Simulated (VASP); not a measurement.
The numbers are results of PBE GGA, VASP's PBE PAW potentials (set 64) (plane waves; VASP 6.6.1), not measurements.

VASP input:

File KPOINTS:
```
Automatic mesh
0
Gamma
1 1 1
0 0 0
```

INCAR:
```
ALGO = Fast
EDIFF = 1E-5
EDIFFG = -0.03
ENCUT = 400
GGA = PE
IBRION = 2
ISIF = 2
ISMEAR = 0
ISPIN = 2
ISYM = 0
LASPH = .TRUE.
LCHARG = .FALSE.
LMAXMIX = 4
LORBIT = 10
LREAL = Auto
LWAVE = .TRUE.
MAGMOM = 64*0.0156
NELECT = 253.0
NELM = 100
NELMIN = 4
NSW = 60
NUPDOWN = 1
PREC = Normal
SIGMA = 0.05
SYSTEM = Ga32As31C
```

### POSCAR
```
Ga32As31C
1
   11.5222104216     0.0000000000     0.0000000000
    0.0000000000    11.5222104216    -0.0000000000
   -0.0000000000    -0.0000000000    11.5222104216
Ga As C
32 31 1
Direct
  0.5000000000   0.0000000000   0.0000000000
  0.7500000000   0.2500000000   0.0000000000
  0.7500000000   0.0000000000   0.2500000000
  0.0000000000   0.0000000000   0.0000000000
  0.2500000000   0.2500000000   0.0000000000
  0.5000000000   0.5000000000   0.0000000000
  0.7500000000   0.7500000000   0.0000000000
  0.2500000000   0.0000000000   0.2500000000
  0.5017910000   0.2543520000   0.2512100000
  0.7456170000   0.4962150000   0.2506040000
  0.5000000000   0.0000000000   0.5000000000
  0.7462370000   0.2480720000   0.4963340000
  0.7500000000   0.0000000000   0.7500000000
  0.0000000000   0.5000000000   0.0000000000
  0.2500000000   0.7500000000   0.0000000000
  0.0000000000   0.2500000000   0.2500000000
  0.2500000000   0.5000000000   0.2500000000
  0.5000000000   0.7500000000   0.2500000000
  0.0000000000   0.0000000000   0.5000000000
  0.2500000000   0.2500000000   0.5000000000
  0.4981490000   0.5003530000   0.4965860000
  0.7500000000   0.7500000000   0.5000000000
  0.2500000000   0.0000000000   0.7500000000
  0.5000000000   0.2500000000   0.7500000000
  0.7500000000   0.5000000000   0.7500000000
  0.0000000000   0.7500000000   0.2500000000
  0.0000000000   0.5000000000   0.5000000000
  0.2500000000   0.7500000000   0.5000000000
  0.0000000000   0.2500000000   0.7500000000
  0.2500000000   0.5000000000   0.7500000000
  0.5000000000   0.7500000000   0.7500000000
  0.0000000000   0.7500000000   0.7500000000
  0.6250000000   0.1250000000   0.1250000000
  0.8750000000   0.3750000000   0.1250000000
  0.8750000000   0.1250000000   0.3750000000
  0.1250000000   0.1250000000   0.1250000000
  0.3750000000   0.3750000000   0.1250000000
  0.6250000000   0.6250000000   0.1250000000
  0.8750000000   0.8750000000   0.1250000000
  0.3750000000   0.1250000000   0.3750000000
  0.8750000000   0.6250000000   0.3750000000
  0.6250000000   0.1250000000   0.6250000000
  0.8750000000   0.3750000000   0.6250000000
  0.8750000000   0.1250000000   0.8750000000
  0.1250000000   0.6250000000   0.1250000000
  0.3750000000   0.8750000000   0.1250000000
  0.1250000000   0.3750000000   0.3750000000
  0.3750000000   0.6250000000   0.3750000000
  0.6250000000   0.8750000000   0.3750000000
  0.1250000000   0.1250000000   0.6250000000
  0.3750000000   0.3750000000   0.6250000000
  0.6250000000   0.6250000000   0.6250000000
  0.8750000000   0.8750000000   0.6250000000
  0.3750000000   0.1250000000   0.8750000000
  0.6250000000   0.3750000000   0.8750000000
  0.8750000000   0.6250000000   0.8750000000
  0.1250000000   0.8750000000   0.3750000000
  0.1250000000   0.6250000000   0.6250000000
  0.3750000000   0.8750000000   0.6250000000
  0.1250000000   0.3750000000   0.8750000000
  0.3750000000   0.6250000000   0.8750000000
  0.6250000000   0.8750000000   0.8750000000
  0.1250000000   0.8750000000   0.8750000000
  0.6207370000   0.3718100000   0.3762860000
```

POTCAR, in this order: Ga As C (PBE.64 set). Program: vasp_gam.

The resulting files:

File OUTCAR:
```
 ion  position               nearest neighbor table
   1  0.500  0.000  0.000-  33 2.49  46 2.49  54 2.49  62 2.49
   2  0.750  0.250  0.000-  33 2.49  34 2.49  44 2.49  55 2.49
   3  0.750  0.000  0.250-  33 2.49  35 2.49  39 2.49  49 2.49
   4  0.000  0.000  0.000-  36 2.49  39 2.49  44 2.49  63 2.49
   5  0.250  0.250  0.000-  36 2.49  37 2.49  54 2.49  60 2.49
   6  0.500  0.500  0.000-  37 2.49  38 2.49  55 2.49  61 2.49
   7  0.750  0.750  0.000-  38 2.49  39 2.49  56 2.49  62 2.49
   8  0.250  0.000  0.250-  36 2.49  40 2.49  46 2.49  57 2.49
   9  0.502  0.254  0.251-  64 2.41  37 2.49  33 2.52  40 2.53
  10  0.746  0.496  0.251-  64 2.49  38 2.50  34 2.50  41 2.55
  11  0.500  0.000  0.500-  40 2.49  42 2.49  49 2.49  59 2.49
  12  0.746  0.248  0.496-  64 2.46  42 2.48  35 2.48  43 2.56
  13  0.750  0.000  0.750-  42 2.49  44 2.49  53 2.49  62 2.49
  14  0.000  0.500  0.000-  34 2.49  45 2.49  56 2.49  60 2.49
  15  0.250  0.750  0.000-  45 2.49  46 2.49  61 2.49  63 2.49
  16  0.000  0.250  0.250-  34 2.49  35 2.49  36 2.49  47 2.49
  17  0.250  0.500  0.250-  37 2.49  45 2.49  47 2.49  48 2.49
  18  0.500  0.750  0.250-  38 2.49  46 2.49  48 2.49  49 2.49
  19  0.000  0.000  0.500-  35 2.49  50 2.49  53 2.49  57 2.49
  20  0.250  0.250  0.500-  40 2.49  47 2.49  50 2.49  51 2.49
  21  0.498  0.500  0.497-  48 2.46  64 2.47  51 2.51  52 2.53
  22  0.750  0.750  0.500-  41 2.49  49 2.49  52 2.49  53 2.49
  23  0.250  0.000  0.750-  50 2.49  54 2.49  59 2.49  63 2.49
  24  0.500  0.250  0.750-  42 2.49  51 2.49  54 2.49  55 2.49
...
```

### OSZICAR
```
...
RMM:   2    -0.265050242188E+03   -0.77535E-03   -0.12591E-02   643   0.180E-01    0.967E-02
RMM:   3    -0.265050124548E+03    0.11764E-03   -0.16153E-03   657   0.650E-02    0.366E-02
RMM:   4    -0.265050123333E+03    0.12153E-05   -0.42812E-04   625   0.284E-02    0.143E-02
RMM:   5    -0.265050131761E+03   -0.84279E-05   -0.11477E-04   529   0.133E-02    0.893E-03
RMM:   6    -0.265050132177E+03   -0.41600E-06   -0.13823E-05   393   0.619E-03
   5 F= -.26505013E+03 E0= -.26501125E+03  d E =-.155571E+01  mag=     1.0000
       N       E                     dE             d eps       ncg     rms          rms(c)
DAV:   1    -0.265210386872E+03   -0.16026E+00   -0.14788E+01   640   0.773E+00    0.122E+00
RMM:   2    -0.265276563762E+03   -0.66177E-01   -0.78493E-01   640   0.167E+00    0.465E-01
RMM:   3    -0.265285663101E+03   -0.90993E-02   -0.12215E-01   682   0.654E-01    0.318E-01
RMM:   4    -0.265284624465E+03    0.10386E-02   -0.20973E-02   645   0.264E-01    0.110E-01
RMM:   5    -0.265284614225E+03    0.10240E-04   -0.36353E-03   679   0.113E-01    0.760E-02
RMM:   6    -0.265284644200E+03   -0.29975E-04   -0.15063E-03   658   0.607E-02    0.402E-02
RMM:   7    -0.265284624465E+03    0.19735E-04   -0.24132E-04   644   0.283E-02    0.157E-02
RMM:   8    -0.265284640620E+03   -0.16156E-04   -0.18122E-04   538   0.177E-02    0.172E-02
RMM:   9    -0.265284629333E+03    0.11287E-04   -0.38410E-05   462   0.933E-03    0.542E-03
RMM:  10    -0.265284630298E+03   -0.96466E-06   -0.16210E-05   382   0.518E-03
   6 F= -.26528463E+03 E0= -.26524444E+03  d E =-.234498E+00  mag=     1.0000
       N       E                     dE             d eps       ncg     rms          rms(c)
DAV:   1    -0.265296055167E+03   -0.11426E-01   -0.23922E+00   656   0.316E+00    0.493E-01
RMM:   2    -0.265306995143E+03   -0.10940E-01   -0.13056E-01   640   0.685E-01    0.201E-01
RMM:   3    -0.265308267290E+03   -0.12721E-02   -0.19427E-02   679   0.267E-01    0.125E-01
RMM:   4    -0.265308097589E+03    0.16970E-03   -0.32927E-03   645   0.107E-01    0.408E-02
RMM:   5    -0.265308115212E+03   -0.17623E-04   -0.63019E-04   685   0.456E-02    0.286E-02
RMM:   6    -0.265308119507E+03   -0.42959E-05   -0.18902E-04   616   0.230E-02    0.147E-02
RMM:   7    -0.265308118253E+03    0.12543E-05   -0.36714E-05   455   0.107E-02
   7 F= -.26530812E+03 E0= -.26526726E+03  d E =-.257986E+00  mag=     1.0000
       N       E                     dE             d eps       ncg     rms          rms(c)
DAV:   1    -0.265374125845E+03   -0.66006E-01   -0.61627E+00   656   0.474E+00    0.883E-01
RMM:   2    -0.265407471641E+03   -0.33346E-01   -0.41221E-01   640   0.117E+00    0.315E-01
RMM:   3    -0.265412333444E+03   -0.48618E-02   -0.60898E-02   662   0.459E-01    0.194E-01
RMM:   4    -0.265412228364E+03    0.10508E-03   -0.94983E-03   646   0.182E-01    0.795E-02
RMM:   5    -0.265412450119E+03   -0.22176E-03   -0.25416E-03   684   0.863E-02    0.435E-02
RMM:   6    -0.265412470712E+03   -0.20593E-04   -0.41297E-04   660   0.360E-02    0.258E-02
RMM:   7    -0.265412482686E+03   -0.11974E-04   -0.10568E-04   597   0.187E-02    0.878E-03
RMM:   8    -0.265412484470E+03   -0.17838E-05   -0.38746E-05   467   0.979E-03
   8 F= -.26541248E+03 E0= -.26537187E+03  d E =-.104366E+00  mag=     1.0000
       N       E                     dE             d eps       ncg     rms          rms(c)
DAV:   1    -0.265413368919E+03   -0.88623E-03   -0.13979E-01   752   0.713E-01    0.131E-01
RMM:   2    -0.265414148610E+03   -0.77969E-03   -0.96085E-03   640   0.177E-01    0.469E-02
RMM:   3    -0.265414262901E+03   -0.11429E-03   -0.14142E-03   657   0.699E-02    0.275E-02
RMM:   4    -0.265414263354E+03   -0.45234E-06   -0.23960E-04   641   0.282E-02    0.114E-02
RMM:   5    -0.265414268546E+03   -0.51927E-05   -0.58063E-05   493   0.128E-02
   9 F= -.26541427E+03 E0= -.26537366E+03  d E =-.106150E+00  mag=     1.0000
       N       E                     dE             d eps       ncg     rms          rms(c)
DAV:   1    -0.265430015042E+03   -0.15752E-01   -0.64774E-01   672   0.167E+00    0.305E-01
RMM:   2    -0.265432580691E+03   -0.25656E-02   -0.38556E-02   642   0.372E-01    0.126E-01
RMM:   3    -0.265432963863E+03   -0.38317E-03   -0.61233E-03   684   0.143E-01    0.691E-02
RMM:   4    -0.265432917918E+03    0.45945E-04   -0.75321E-04   642   0.537E-02    0.225E-02
RMM:   5    -0.265432937390E+03   -0.19472E-04   -0.20122E-04   668   0.258E-02    0.128E-02
RMM:   6    -0.265432937595E+03   -0.20473E-06   -0.56240E-05   512   0.120E-02
  10 F= -.26543294E+03 E0= -.26539099E+03  d E =-.186690E-01  mag=     1.0000
       N       E                     dE             d eps       ncg     rms          rms(c)
DAV:   1    -0.265433374316E+03   -0.43693E-03   -0.22627E-02   768   0.311E-01    0.582E-02
RMM:   2    -0.265433472006E+03   -0.97690E-04   -0.13798E-03   642   0.705E-02    0.240E-02
RMM:   3    -0.265433486687E+03   -0.14681E-04   -0.21852E-04   683   0.272E-02    0.134E-02
RMM:   4    -0.265433485494E+03    0.11923E-05   -0.27951E-05   411   0.103E-02
  11 F= -.26543349E+03 E0= -.26539130E+03  d E =-.192169E-01  mag=     1.0000
       N       E                     dE             d eps       ncg     rms          rms(c)
DAV:   1    -0.265435500637E+03   -0.20140E-02   -0.35152E-01   672   0.121E+00    0.189E-01
RMM:   2    -0.265436961883E+03   -0.14612E-02   -0.17767E-02   642   0.251E-01    0.685E-02
RMM:   3    -0.265437178662E+03   -0.21678E-03   -0.27028E-03   668   0.993E-02    0.387E-02
RMM:   4    -0.265437179282E+03   -0.61934E-06   -0.39420E-04   648   0.394E-02    0.155E-02
RMM:   5    -0.265437187341E+03   -0.80597E-05   -0.95163E-05   582   0.182E-02
  12 F= -.26543719E+03 E0= -.26539429E+03  d E =-.370185E-02  mag=     1.0000
       N       E                     dE             d eps       ncg     rms          rms(c)
DAV:   1    -0.265437194228E+03   -0.14946E-04   -0.64793E-04   728   0.525E-02    0.985E-03
RMM:   2    -0.265437198271E+03   -0.40433E-05   -0.43826E-05   482   0.128E-02    0.489E-03
RMM:   3    -0.265437198945E+03   -0.67418E-06   -0.70547E-06   357   0.532E-03    0.323E-03
RMM:   4    -0.265437198996E+03   -0.51379E-07   -0.85136E-07   207   0.213E-03
  13 F= -.26543720E+03 E0= -.26539427E+03  d E =-.371350E-02  mag=     1.0000
       N       E                     dE             d eps       ncg     rms          rms(c)
DAV:   1    -0.265437646324E+03   -0.44738E-03   -0.95135E-02   672   0.628E-01    0.108E-01
RMM:   2    -0.265438014385E+03   -0.36806E-03   -0.49152E-03   642   0.133E-01    0.405E-02
RMM:   3    -0.265438070804E+03   -0.56419E-04   -0.76366E-04   677   0.525E-02    0.209E-02
RMM:   4    -0.265438070695E+03    0.10884E-06   -0.10310E-04   624   0.204E-02    0.804E-03
RMM:   5    -0.265438072611E+03   -0.19163E-05   -0.22459E-05   431   0.945E-03
  14 F= -.26543807E+03 E0= -.26539468E+03  d E =-.873615E-03  mag=     1.0000
       N       E                     dE             d eps       ncg     rms          rms(c)
DAV:   1    -0.265438073779E+03   -0.30835E-05   -0.17792E-04   704   0.272E-02    0.514E-03
RMM:   2    -0.265438074191E+03   -0.41220E-06   -0.71461E-06   352   0.515E-03    0.196E-03
RMM:   3    -0.265438074168E+03    0.23241E-07   -0.43241E-07   166   0.178E-03    0.108E-03
RMM:   4    -0.265438074142E+03    0.25339E-07   -0.17996E-08    70   0.132E-03
  15 F= -.26543807E+03 E0= -.26539470E+03  d E =-.875146E-03  mag=     1.0000
       N       E                     dE             d eps       ncg     rms          rms(c)
DAV:   1    -0.265438455854E+03   -0.38169E-03   -0.32198E-02   672   0.353E-01    0.830E-02
RMM:   2    -0.265438570174E+03   -0.11432E-03   -0.21026E-03   640   0.862E-02    0.319E-02
RMM:   3    -0.265438585325E+03   -0.15151E-04   -0.32332E-04   663   0.341E-02    0.131E-02
RMM:   4    -0.265438586964E+03   -0.16394E-05   -0.47332E-05   493   0.133E-02
  16 F= -.26543859E+03 E0= -.26539488E+03  d E =-.512822E-03  mag=     1.0000
```

**OUTCAR**
```
------------------------ aborting loop because EDIFF is reached ----------------------------------------
  FORCE on cell =-STRESS in cart. coord.  units (eV):
  Direction    XX          YY          ZZ          XY          YZ          ZX
  --------------------------------------------------------------------------------------
  Total      -25.0349931    -25.0196027    -25.0316467      0.1007697      0.3292774      0.6188734
  in kB      -26.2210846    -26.2049651    -26.2175797      0.1055439      0.3448776      0.6481940
  external PRESSURE =     -26.2145431 kB  Pullay stress =       0.0000000 kB
  volume of cell :     1529.70
      direct lattice vectors                 reciprocal lattice vectors
    11.522210422  0.000000000  0.000000000     0.086788903  0.000000000  0.000000000
     0.000000000 11.522210422  0.000000000     0.000000000  0.086788903  0.000000000
     0.000000000  0.000000000 11.522210422     0.000000000  0.000000000  0.086788903
  FREE ENERGIE OF THE ION-ELECTRON SYSTEM (eV)
  ---------------------------------------------------
  free  energy   TOTEN  =      -265.4385869641 eV

  energy  without entropy=     -265.3511733151  energy(sigma->0) =     -265.39488014

 total charge

# of ion       s       p       d       tot
------------------------------------------
    1        1.061   1.096   0.115   2.273
    2        1.062   1.121   0.119   2.302
    3        1.062   1.121   0.119   2.302
    4        1.061   1.117   0.119   2.297
    5        1.061   1.096   0.115   2.273
    6        1.062   1.122   0.119   2.303
    7        1.061   1.096   0.115   2.272
    8        1.061   1.097   0.116   2.273
    9        1.051   1.070   0.134   2.255
   10        1.051   1.069   0.133   2.253
   11        1.062   1.122   0.119   2.303
   12        1.051   1.070   0.134   2.254
   13        1.061   1.097   0.116   2.273
   14        1.061   1.096   0.115   2.272
   15        1.061   1.117   0.119   2.297
   16        1.062   1.121   0.119   2.303
   17        1.062   1.122   0.119   2.303
   18        1.062   1.122   0.119   2.303
   19        1.061   1.096   0.115   2.272
   20        1.062   1.121   0.119   2.302
   21        1.051   1.069   0.133   2.253
   22        1.062   1.121   0.119   2.302
   23        1.061   1.117   0.119   2.297
   24        1.062   1.121   0.119   2.303
   25        1.062   1.121   0.119   2.302
   26        1.061   1.095   0.115   2.271
   27        1.062   1.121   0.119   2.302
   28        1.061   1.096   0.115   2.272
   29        1.061   1.095   0.115   2.271
   30        1.061   1.097   0.116   2.273
   31        1.061   1.096   0.115   2.272
   32        1.061   1.117   0.119   2.297
   33        1.206   1.554   0.023   2.783
   34        1.206   1.554   0.023   2.783
   35        1.206   1.554   0.023   2.783
   36        1.204   1.562   0.023   2.790
   37        1.206   1.554   0.023   2.782
   38        1.206   1.554   0.023   2.783
   39        1.204   1.562   0.023   2.789
   40        1.206   1.554   0.022   2.782
   41        1.206   1.554   0.023   2.782
   42        1.206   1.554   0.023   2.783
   43        1.206   1.553   0.023   2.782
   44        1.204   1.562   0.023   2.790
   45        1.204   1.562   0.023   2.790
   46        1.204   1.562   0.023   2.790
   47        1.205   1.557   0.023   2.784
   48        1.206   1.554   0.023   2.783
   49        1.204   1.557   0.023   2.784
   50        1.204   1.562   0.023   2.790
   51        1.206   1.554   0.023   2.783
   52        1.206   1.553   0.023   2.782
   53        1.204   1.562   0.023   2.790
   54        1.204   1.562   0.023   2.790
   55        1.204   1.557   0.023   2.784
   56        1.204   1.562   0.023   2.789
   57        1.206   1.546   0.022   2.774
   58        1.204   1.562   0.023   2.790
   59        1.204   1.562   0.023   2.790
   60        1.206   1.546   0.022   2.774
   61        1.204   1.562   0.023   2.790
   62        1.206   1.546   0.022   2.774
   63        1.204   1.565   0.023   2.793
   64        0.840   1.426   0.000   2.266
--------------------------------------------------
tot         72.131  85.043   4.528 161.703

 magnetization (x)

# of ion       s       p       d       tot
------------------------------------------
    1        0.000   0.002   0.002   0.004
    2       -0.000   0.003   0.002   0.005
    3       -0.000   0.003   0.002   0.005
    4        0.000   0.003   0.002   0.005
    5        0.000   0.002   0.002   0.004
    6       -0.000   0.003   0.002   0.005
    7        0.000   0.002   0.002   0.004
    8        0.000   0.002   0.002   0.004
    9        0.000   0.002   0.002   0.004
   10        0.000   0.002   0.002   0.004
   11       -0.000   0.003   0.002   0.005
   12        0.000   0.002   0.002   0.004
   13        0.000   0.002   0.002   0.004
   14        0.000   0.002   0.002   0.004
   15        0.000   0.003   0.002   0.005
   16       -0.000   0.003   0.002   0.005
   17       -0.000   0.003   0.002   0.005
...
```
(Selected blocks of OUTCAR.)

### CONTCAR
```
Ga32As31C
   1.00000000000000
    11.5222104216000005    0.0000000000000000    0.0000000000000000
     0.0000000000000000   11.5222104216000005    0.0000000000000000
     0.0000000000000000    0.0000000000000000   11.5222104216000005
  Ga              As              C
    32    31     1
Direct
     0.5011199683181059    0.0027952856959390    0.0025784896495414
     0.7499192070867474    0.2500054231513441    0.0023412973236999
     0.7499627254075351    0.0024275290146674    0.2498054364452248
     0.9999332536296883    0.0003758844749226    0.0001978644553095
     0.2524971665124548    0.2512716442280732    0.0025193004042949
     0.4999393282572925    0.5001199943074109    0.0022105034171852
     0.7489125171074902    0.7472976168826762    0.0026178613407827
     0.2523319698489649    0.0024984297324580    0.2510363548473711
     0.5199991548326979    0.2704402433028024    0.2704974915515660
     0.7289445627126792    0.4791805880692779    0.2704171339304247
     0.4998889093863788    0.0021762070431312    0.4999833519745854
     0.7289120973884697    0.2700618713737132    0.4793847986271961
     0.7489486449777403    0.0025148404055888    0.7474180324436479
     0.9971034557076661    0.4988909064187609    0.0026476163420588
     0.2502415339230951    0.7500487707781494    0.0001766467279582
     0.9975586200846555    0.2501603063472909    0.2500513785309008
     0.2521480495273004    0.5002350822447961    0.2497995406816995
     0.5000464427186757    0.7478514681630071    0.2499680020716626
     0.9971883970769058    0.0027591687342844    0.4988142275457654
     0.2521807515542100    0.2500611318784358    0.5000193702566328
     0.5198394431941624    0.4794466000873882    0.4793723979151341
     0.7499475135868919    0.7475423524369502    0.4999214954707655
     0.2502498720644674    0.0004094489796989    0.7498529003744482
     0.4999640482916075    0.2502221741603509    0.7476612502576672
     0.7499522651508285    0.4999873442057801    0.7473966155623084
     0.9970849550172052    0.7471911934703145    0.2511032151235499
     0.9973481226655238    0.4999066681100331    0.4999444558773234
     0.2524694041457752    0.7474058878919798    0.4988285457266396
     0.9971463166190726    0.2511258358326028    0.7471877093737197
     0.2523415275888326    0.4991520702356229    0.7475117092794216
     0.5012170935871214    0.7473488310742622    0.7472228948506866
     0.9998705210873537    0.7499965941197043    0.7497910421985364
     0.6229471566385957    0.1306493319523220    0.1307354856213645
     0.8690002224855160    0.3765348786671977    0.1307339365030636
     0.8690169585265307    0.1306070870438841    0.3766105241579024
     0.1249353656055908    0.1254546550011761    0.1254705275157407
     0.3803956831316055    0.3732477345648492    0.1305299992548896
     0.6264208925323718    0.6191175375690768    0.1306602434802602
     0.8744875964289720    0.8747869192295470    0.1253477977394137
     0.3802877427175423    0.1303225491225574    0.3732795771217873
     0.8687934221753785    0.6187614128127140    0.3732010455011639
     0.6263708510406644    0.1302628217239782    0.6194395746264266
     0.8687090886429021    0.3728433239363758    0.6188982480806383
     0.8744404314292208    0.1253126930726522    0.8748859923252936
     0.1246862183471169    0.6245126281265012    0.1252901433087693
     0.3753839491786379    0.8750640619914642    0.1254107100836062
     0.1248822579839582    0.3749265818911366    0.3749459608353066
     0.3804132866986751    0.6192887237922909    0.3764646375770169
     0.6249547778432655    0.8748801130249675    0.3749525485392384
     0.1247245775879154    0.1253120070108283    0.6245199350153318
     0.3803018152634852    0.3766627836011273    0.6194325066561785
     0.6229344343364210    0.6189071819640813    0.6189437337053546
     0.8744137866250830    0.8749054360742820    0.6244477239174671
     0.3753766548493191    0.1254511059709034    0.8750658198472254
     0.6249132377111977    0.3749099405008258    0.8749595223355331
     0.8744124692067473    0.6243935932083292    0.8748897873426550
     0.1246770704283659    0.8748016166986438    0.3749541167086151
     0.1248034840087408    0.6243931122317197    0.6244619624282034
     0.3752635918677379    0.8747267595304918    0.6245713473461854
     0.1247015911217853    0.3749119805276121    0.8749171231426400
     0.3753227485338314    0.6245348539587299    0.8748444558821805
     0.6249350804114434    0.8748528737261057    0.8750017457574132
     0.1249499141011336    0.8749776445679230    0.8749731702913005
     0.6244668034826498    0.3745806640542800    0.3749011667741287
```

At this cut-off the stress carries a Pulay error, which pulls relaxed volumes low. The cell is charged, with a uniform compensating background. The supercell is sampled at Γ alone, which is coarse: total energies, pressure and levels can be off, energies of defects by several tenths of an eV.

The cell is a supercell with a defect, built from GaAs (zinc blende): C_As, charge +2. Carbon on an As site is a shallow acceptor, so this isn't a localised +2 state of the defect: the missing electrons are holes in the host's valence band, spread over the whole cell. The total moment was held at 1 μB.
